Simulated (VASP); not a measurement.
# Zr2P (P6/mmm) in VASP: further runs, part 2 of 2

VASP 6.6.1.

### Step 3. Single point, PBE

This run uses another cell than the first one, of 15.54 Å³/atom.

Input file INCAR:

```
ALGO     = Normal         # electronic algorithm
EDIFF    = 1E-6           # SCF threshold, eV
ENCUT    = 500            # plane-wave cutoff, eV
GGA      = PE             # functional
GGA_COMPAT= False        
ISIF     = 2              # what is computed and relaxed
ISMEAR   = 0              # smearing method
LASPH    = True           # aspherical terms in the spheres
LCHARG   = False          # write CHGCAR
LREAL    = False          # projectors in reciprocal space
LWAVE    = False          # write WAVECAR
NBANDS   = 22             # bands
NELM     = 120            # most SCF steps
PREC     = Accurate       # precision mode
SIGMA    = 0.1            # smearing width, eV
```

Input file KPOINTS:

```
k-points
0
Gamma
  6 6 4
```

Input file POSCAR:

```
Zr2P
1.0
    3.6805670458      0.0000000000      0.0000000000
   -1.8402835229      3.1874645620      0.0000000000
    0.0000000000      0.0000000000      3.9740341857
Zr P
2 1
Direct
    0.3333333333      0.6666666667      0.5000000000
    0.6666666667      0.3333333333      0.5000000000
    0.0000000000      0.0000000000      0.0000000000
```

Potentials or basis: VASP PAW PBE potentials, release 64 (Zr_sv, P).

Launch:

```bash
> cat potpaw_PBE.64/Zr_sv/POTCAR potpaw_PBE.64/P/POTCAR > POTCAR
> mpirun -np 1 vasp_std > vasp.out
```

OUTCAR:

```text
EDIFF = 1E-6
   ENCUT = 500
   GGA = PE
   ISIF = 2
   ISMEAR = 0
   LASPH = True
   LREAL = False
   NELM = 120
   PREC = Accurate

 ion  position               nearest neighbor table
   1  0.333  0.667  0.500-   2 2.12   2 2.12   2 2.12   3 2.91   3 2.91   3 2.91   3 2.91   3 2.91
                             3 2.91
   2  0.667  0.333  0.500-   1 2.12   1 2.12   1 2.12   3 2.91   3 2.91   3 2.91   3 2.91   3 2.91
                             3 2.91
   3  0.000  0.000  0.000-   1 2.91   2 2.91   1 2.91   2 2.91   2 2.91   2 2.91   1 2.91   1 2.91
                             2 2.91   2 2.91   1 2.91   1 2.91

  LATTYP: Found a hexagonal cell.
 ALAT       =     3.6805670458
 C/A-ratio  =     1.0797342193

  Lattice vectors:

 A1 = (   3.6805670458,   0.0000000000,   0.0000000000)
 A2 = (  -1.8402835229,   3.1874645620,   0.0000000000)
 A3 = (   0.0000000000,   0.0000000000,   3.9740341857)

Analysis of symmetry for initial positions (statically):
[... 168 lines left out ...]
  free energy    TOTEN  =       -14.84150345 eV

  energy without entropy =      -14.81940838  energy(sigma->0) =      -14.83045592

 E-fermi :  12.3352     XC(G=0): -12.1984

 val. band max:       12.3227081253   @ k =   0.1667   0.0000   0.5000
 cond. band min:      12.3494871232   @ k =   0.3333   0.0000   0.2500
 fundamental gap:      0.0267789979
 Fermi energy:        12.3352051739

 k-point     1 :       0.0000    0.0000    0.0000
  band No.  band energies     occupation
      1     -37.9461      2.00000
      2     -34.2929      2.00000
      3     -17.7623      2.00000
      4     -17.7623      2.00000
      5     -15.3969      2.00000
      6     -12.8075      2.00000
[... 514 lines left out ...]
     21      18.1167      0.00000
     22      18.1167      0.00000

------------------------ aborting loop because EDIFF is reached ----------------------------------------

  FORCE on cell =-STRESS in cart. coord.  units (eV):
  Direction    XX          YY          ZZ          XY          YZ          ZX
  --------------------------------------------------------------------------------------
  -------------------------------------------------------------------------------------
  Total       32.3282068     32.3282068     -2.4237966      0.0000000     -0.0000000     -0.0000000
  in kB     1110.9653165   1110.9653165    -83.2942571      0.0000000     -0.0000000     -0.0000000
  external PRESSURE =     712.8787920 kB  Pullay stress =       0.0000000 kB

 VOLUME and BASIS-vectors are now :
 -----------------------------------------------------------------------------
  energy-cutoff  :      500.00
  volume of cell :       46.62
      direct lattice vectors                 reciprocal lattice vectors
     3.680567046  0.000000000  0.000000000     0.271697265  0.156864489  0.000000000
    -1.840283523  3.187464562  0.000000000     0.000000000  0.313728978  0.000000000
     0.000000000  0.000000000  3.974034186     0.000000000  0.000000000  0.251633467

 POSITION                                       TOTAL-FORCE (eV/Angst)
 -----------------------------------------------------------------------------------
     -0.00000      2.12498      1.98702         0.000000     -0.000000      0.000000
      1.84028      1.06249      1.98702        -0.000000      0.000000     -0.000000
      0.00000      0.00000      0.00000        -0.000000      0.000000     -0.000000
 -----------------------------------------------------------------------------------
    total drift:                               -0.000000      0.000000     -0.000000

  FREE ENERGIE OF THE ION-ELECTRON SYSTEM (eV)
  ---------------------------------------------------
  free  energy   TOTEN  =       -14.8415034478 eV

  energy  without entropy=      -14.8194083838  energy(sigma->0) =      -14.83045592
```

OSZICAR:

```text
N       E                     dE             d eps       ncg     rms          rms(c)
DAV:   1     0.277764115388E+03    0.27776E+03   -0.15286E+04   924   0.126E+03
DAV:   2     0.297715824828E+01   -0.27479E+03   -0.26549E+03  1038   0.384E+02
DAV:   3    -0.152135583884E+02   -0.18191E+02   -0.17769E+02  1730   0.790E+01
DAV:   4    -0.155571150550E+02   -0.34356E+00   -0.34116E+00  1116   0.106E+01
DAV:   5    -0.155695040394E+02   -0.12389E-01   -0.12382E-01  1400   0.148E+00    0.508E+01
DAV:   6    -0.149250916824E+02    0.64441E+00   -0.17289E+00  1096   0.595E+00    0.299E+01
DAV:   7    -0.148599109331E+02    0.65181E-01   -0.64680E-01  1520   0.536E+00    0.167E+00
DAV:   8    -0.148430039458E+02    0.16907E-01   -0.81727E-02  1150   0.168E+00    0.615E-01
DAV:   9    -0.148416439917E+02    0.13600E-02   -0.16094E-02  1344   0.890E-01    0.177E-01
DAV:  10    -0.148415053803E+02    0.13861E-03   -0.11631E-03  1092   0.226E-01    0.825E-02
DAV:  11    -0.148415051469E+02    0.23334E-06   -0.90593E-05  1244   0.784E-02    0.126E-02
DAV:  12    -0.148415039023E+02    0.12446E-05   -0.49184E-06  1146   0.160E-02    0.394E-03
DAV:  13    -0.148415034478E+02    0.45455E-06   -0.27998E-07   726   0.420E-03
   1 F= -.14841503E+02 E0= -.14830456E+02  d E =-.220951E-01
```

stdout:

```text
POSCAR found type information on POSCAR ZrP
 POSCAR found :  2 types and       3 ions
 scaLAPACK will be used
 LDA part: xc-table for (Slater+PW92), standard interpolation
 POSCAR, INCAR and KPOINTS ok, starting setup
 FFT: planning ... GRIDC
 FFT: planning ... GRID_SOFT
 FFT: planning ... GRID
 WAVECAR not read
 entering main loop
```

Wall time 17 s (1 thread of Intel Xeon (Emerald Rapids), shared host); peak memory 0.17 GiB.

What came out:

| Item | Value |
| --- | --- |
| Free energy | -14.8415 eV |
| Pressure | 71.3 GPa |
| Band gap on the k mesh | zero (an odd number of electrons rules out a gap without spin polarisation) |

Stress tensor (GPa, compression positive):
```
111.10   0.00   0.00
  0.00 111.10   0.00
  0.00   0.00  -8.33
```

Caveat: the k points lie up to 0.40 Å⁻¹ apart, too coarse for converged energies and pressures of a metal.

### Step 4. Relaxation of cell and atoms, PBE

This run uses another cell than the first one, of 15.54 Å³/atom.

Input file INCAR:

```
PREC = Accurate ; ENCUT = 500
EDIFF = 1E-7 ; ISMEAR = 0
SIGMA = 0.1 ; LREAL = False
LASPH = True ; NELM = 120
ALGO = Normal ; ISIF = 3
LWAVE = False ; LCHARG = False
GGA = PE ; IBRION = 2
NSW = 90 ; EDIFFG = -0.04
GGA_COMPAT = False ; NELMIN = 4
```

Input file KPOINTS:

```
regular mesh
0
Gamma
  6 6 4
```

POSCAR is that of step 3.

Launch:

```bash
> cat potpaw_PBE.64/Zr_sv/POTCAR potpaw_PBE.64/P/POTCAR > POTCAR
> mpirun -np 1 vasp_std > vasp.out
```

Wall time 5.2 min (1 thread of Intel Xeon (Emerald Rapids), shared host); peak memory 0.17 GiB.

It converged, with:

| Quantity | Value |
| --- | --- |
| Free energy | -21.7770 eV |
| Relaxed volume | 18.48 Å³/atom |
| Relaxed cell | a = 4.731 Å, b = 4.731 Å, c = 2.859 Å, α = 90.00°, β = 90.00°, γ = 120.00° |
| Space group after relaxing (to 0.1 Å) | P6/mmm (No. 191) |
| Energy gained by relaxing | 2311.8 meV/atom |
| Ionic steps | 15 |
| Pressure after relaxing | 0.0 GPa |
| Band gap on the k mesh | zero (an odd number of electrons rules out a gap without spin polarisation) |

The path:
```
step  energy change (eV)  largest force (eV/Å)  pressure (GPa)  volume (Å³)
   1              0.0000                0.0000           71.29        46.62
   2             -2.7728                0.0000          -17.00       103.50
   3             -5.2340                0.0000           -8.32        70.66
   4             -5.2359                0.0000           -7.89        70.13
   5             -6.3350                0.0000           -6.36        62.41
   6             -6.6570                0.0000           -3.28        58.58
   7             -6.6198                0.0000           11.71        50.58
   8             -6.8703                0.0000           -0.18        55.99
   9             -6.9060                0.0000            3.87        53.31
  10             -6.9261                0.0000            1.93        54.35
  11             -6.9249                0.0000            2.50        54.02
  12             -6.9249                0.0000           -0.21        55.65
  13             -6.9316                0.0000            1.04        54.80
  14             -6.9351                0.0000           -0.36        55.65
  15             -6.9355                0.0000           -0.03        55.43
```

Final structure:
```yaml
crystal:
  lattice:
    - [4.73144, 0.00000, 0.00000]
    - [-2.36572, 4.09754, 0.00000]
    - [0.00000, 0.00000, 2.85916]
  atoms:
    - { symbol: Zr, position: [0.33333, 0.66667, 0.50000] }
    - { symbol: Zr, position: [0.66667, 0.33333, 0.50000] }
    - { symbol: P, position: [0.00000, 0.00000, 0.00000] }
```

Levels at points of the mesh, in eV from the Fermi level:
```
           k point  band 12  band 13  band 14  band 15  band 16  band 17  band 18
(0.00, 0.00, 0.00)    -3.03    -0.83     0.03     0.42     0.42     2.67     2.82
(0.50, 0.00, 0.00)    -2.58    -1.63    -1.12    -0.39     1.44     2.23     2.43
(0.00, 0.00, 0.50)    -2.85    -2.83    -2.83     0.03     0.03     1.78     1.78
(0.50, 0.00, 0.50)    -3.34    -0.76    -0.65    -0.49    -0.17     1.65     2.19
```

Caveat: the k points lie up to 0.55 Å⁻¹ apart in the final cell, too coarse for converged energies and pressures of a metal; the volume moved by over 15 % at a fixed basis, so the end points are rough.

### Step 5. The runs side by side

```csv
task,cell,gap on the mesh (eV),pressure (GPa)
single point,"a = 4.738, b = 4.738, c = 2.858 Å, angles 90.0, 90.0, 120.0°, 3 atoms",none,0.2
single point,"a = 3.681, b = 3.681, c = 3.974 Å, angles 90.0, 90.0, 120.0°, 3 atoms",none,71.3
relaxation of cell and atoms,"relaxed from a = 3.681, b = 3.681, c = 3.974 Å, angles 90.0, 90.0, 120.0°, 3 atoms",none,0.0
```

Alike in all rows: level PBE; potentials or basis VASP PAW PBE potentials, release 64 (Zr_sv, P); no spin polarisation; k mesh 6 × 6 × 4; cutoff (eV) 500; smearing gaussian 0.1 eV.

Caveats: all runs use coarse meshes; the volume moved by over 15 % at a fixed basis, so the end points are rough (at least some runs).

Absolute energies hang on the potentials; compare differences alone.

The gap in the log of VASP goes by the Fermi energy; the results here count the filled bands.